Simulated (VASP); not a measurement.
Output of a VASP run:

### OUTCAR
```
 ion  position               nearest neighbor table
   1  0.000  0.000  0.000-   2 2.39   3 2.39   2 2.39   3 2.39   3 2.39   3 2.39   2 2.39   2 2.39
                             3 2.39   3 2.39   2 2.39   2 2.39
   2  0.333  0.667  0.500-   3 1.74   3 1.74   3 1.74   1 2.39   1 2.39   1 2.39   1 2.39   1 2.39
                             1 2.39
   3  0.667  0.333  0.500-   2 1.74   2 1.74   2 1.74   1 2.39   1 2.39   1 2.39   1 2.39   1 2.39
                             1 2.39
  LATTYP: Found a hexagonal cell.
 ALAT       =     3.0128133149
 C/A-ratio  =     1.0911600831
 Subroutine PRICEL returns:
 Original cell was already a primitive cell.
 Subroutine GETGRP returns: Found 24 space group operations
The static configuration has the point symmetry D_6h.
The dynamic configuration has the point symmetry D_6h.
 Subroutine INISYM returns: Found 24 space group operations
 Subroutine IBZKPT returns following result:
 Found    114 irreducible k-points:

 Following reciprocal coordinates:
            Coordinates               Weight
  0.000000  0.000000  0.000000      1.000000
  0.083333  0.000000  0.000000      6.000000
  0.166667  0.000000  0.000000      6.000000
  0.250000  0.000000  0.000000      6.000000
  0.333333  0.000000  0.000000      6.000000
  0.416667 -0.000000  0.000000      6.000000
  0.500000  0.000000  0.000000      3.000000
  0.083333  0.083333  0.000000      6.000000
  0.166667  0.083333  0.000000     12.000000
  0.250000  0.083333  0.000000     12.000000
  0.333333  0.083333  0.000000     12.000000
  0.416667  0.083333  0.000000     12.000000
  0.166667  0.166667  0.000000      6.000000
  0.250000  0.166667  0.000000     12.000000
  0.333333  0.166667  0.000000     12.000000
  0.416667  0.166667  0.000000      6.000000
  0.250000  0.250000  0.000000      6.000000
  0.333333  0.250000  0.000000     12.000000
  0.333333  0.333333  0.000000      2.000000
  0.000000  0.000000  0.100000      2.000000
  0.083333  0.000000  0.100000     12.000000
  0.166667  0.000000  0.100000     12.000000
  0.250000  0.000000  0.100000     12.000000
  0.333333  0.000000  0.100000     12.000000
  0.416667 -0.000000  0.100000     12.000000
  0.500000  0.000000  0.100000      6.000000
  0.083333  0.083333  0.100000     12.000000
  0.166667  0.083333  0.100000     24.000000
  0.250000  0.083333  0.100000     24.000000
  0.333333  0.083333  0.100000     24.000000
  0.416667  0.083333  0.100000     24.000000
  0.166667  0.166667  0.100000     12.000000
  0.250000  0.166667  0.100000     24.000000
  0.333333  0.166667  0.100000     24.000000
  0.416667  0.166667  0.100000     12.000000
  0.250000  0.250000  0.100000     12.000000
  0.333333  0.250000  0.100000     24.000000
  0.333333  0.333333  0.100000      4.000000
  0.000000  0.000000  0.200000      2.000000
  0.083333  0.000000  0.200000     12.000000
   k-points           NKPTS =    114   k-points in BZ     NKDIM =    114   number of bands    NBANDS=      8
   number of dos      NEDOS =    301   number of ions     NIONS =      3
   total plane-waves  NPLWV =  16128
   dimension x,y,z NGX =    24 NGY =   24 NGZ =   28
   dimension x,y,z NGXF=    48 NGYF=   48 NGZF=   56
   ions per type =               1   2
   PREC   = accura    normal or accurate (medium, high low for compatibility)
   ISTART =      0    job   : 0-new  1-cont  2-samecut
   ICHARG =      2    charge: 1-file 2-atom 10-const
   ISPIN  =      1    spin polarized calculation?
   LNONCOLLINEAR =      F non collinear calculations
   LSORBIT =      F    spin-orbit coupling
   INIWAV =      1    electr: 0-lowe 1-rand  2-diag
   ENCUT  =  600.0 eV  44.10 Ry    6.64 a.u.   6.02  6.02  6.57*2*pi/ulx,y,z
   NELM   =    100;   NELMIN=  2; NELMDL= -5     # of ELM steps
   EDIFF  = 0.1E-06   stopping-criterion for ELM
   LREAL  =      F    real-space projection
   NLSPLINE    = F    spline interpolate recip. space projectors
   LMAXMIX     =    2 max onsite mixed and CHGCAR
...
```

File OSZICAR:
```
       N       E                     dE             d eps       ncg     rms          rms(c)
DAV:   1     0.761845521566E+01    0.76185E+01   -0.40938E+03  1856   0.975E+02
DAV:   2    -0.194435621090E+02   -0.27062E+02   -0.25907E+02  2472   0.131E+02
DAV:   3    -0.198441393488E+02   -0.40058E+00   -0.38986E+00  2512   0.186E+01
DAV:   4    -0.198449942077E+02   -0.85486E-03   -0.85468E-03  2824   0.815E-01
DAV:   5    -0.198449955534E+02   -0.13458E-05   -0.13448E-05  2480   0.192E-02    0.544E+00
DAV:   6    -0.185665624261E+02    0.12784E+01   -0.28372E+00  2104   0.974E+00    0.252E+00
DAV:   7    -0.183861154119E+02    0.18045E+00   -0.87713E-01  2408   0.546E+00    0.869E-01
DAV:   8    -0.183822979444E+02    0.38175E-02   -0.12315E-02  2032   0.126E+00    0.143E-01
DAV:   9    -0.183821992272E+02    0.98717E-04   -0.55318E-04  2640   0.160E-01    0.586E-02
DAV:  10    -0.183821994839E+02   -0.25665E-06   -0.10432E-05  2408   0.314E-02    0.154E-02
DAV:  11    -0.183821994975E+02   -0.13592E-07   -0.44499E-07  2712   0.677E-03
   1 F= -.18382199E+02 E0= -.18382269E+02  d E =-.183822E+02
```

OUTCAR:
```
------------------------ aborting loop because EDIFF is reached ----------------------------------------
  FORCE on cell =-STRESS in cart. coord.  units (eV):
  Direction    XX          YY          ZZ          XY          YZ          ZX
  --------------------------------------------------------------------------------------
  Total       -0.4751190     -0.4751188     -0.5640644      0.0000000      0.0000000     -0.0000000
  in kB      -29.4562311    -29.4562207    -34.9706294      0.0000000      0.0000000     -0.0000000
  external PRESSURE =     -31.2943604 kB  Pullay stress =       0.0000000 kB
  volume of cell :       25.84
      direct lattice vectors                 reciprocal lattice vectors
     1.506406858 -2.609172752  0.000000000     0.331915643 -0.191631619  0.000000000
     1.506406858  2.609172752  0.000000000     0.331915643  0.191631619  0.000000000
     0.000000000  0.000000000  3.287461627     0.000000000  0.000000000  0.304186060
 POSITION                                       TOTAL-FORCE (eV/Angst)
 -----------------------------------------------------------------------------------
      0.00000      0.00000      0.00000         0.000000     -0.000000      0.000000
      1.50641      0.86973      1.64373        -0.000000      0.000000      0.000000
      1.50641     -0.86973      1.64373        -0.000000     -0.000000      0.000000
 -----------------------------------------------------------------------------------
    total drift:                                0.000000     -0.000000      0.000000
  FREE ENERGIE OF THE ION-ELECTRON SYSTEM (eV)
  ---------------------------------------------------
  free  energy   TOTEN  =       -18.3821994975 eV

  energy  without entropy=      -18.3824071897  energy(sigma->0) =      -18.38226873

 reached required accuracy - stopping structural energy minimisation
```
(Selected blocks of OUTCAR.)

**POSCAR**
```
AlB2
1
    1.5064068575    -2.6091727521     0.0000000000
    1.5064068575     2.6091727521     0.0000000000
    0.0000000000     0.0000000000     3.2874616271
Al B
1 2
Direct
  0.0000000000   0.0000000000   1.0000000000
  0.3333330000   0.6666670000   0.5000000000
  0.6666670000   0.3333330000   0.5000000000
```

Q: Reconstruct the remaining input files.

A: Several could match; the one computed here: the input of the run itself, PBEsol GGA, plane waves, VASP's PBE PAW potentials (set 64).

### KPOINTS
```
kpoints
0
G
  12 12 10
```

INCAR:
```
! general
SYSTEM=AlB2
PREC  =Accurate
ENCUT =600
LREAL =.False.
LASPH =.True.

! electronic loop
EDIFF =1E-7
NELM  =100
ALGO  =Normal

! smearing
ISMEAR=1
SIGMA =0.1

! functional
GGA   =PS

! ions
IBRION=2
NSW   =30
ISIF  =2
EDIFFG=-0.01

! output
LWAVE =.False.
LCHARG=.False.
```

POTCAR, in this order: Al B (PBE.64 set). Program: vasp_std.

The compound is AlB2 in the AlB2 type structure. This cell was strained or had an atom moved on purpose. The electron count is odd and the run is not spin-polarised, which forces a metal.
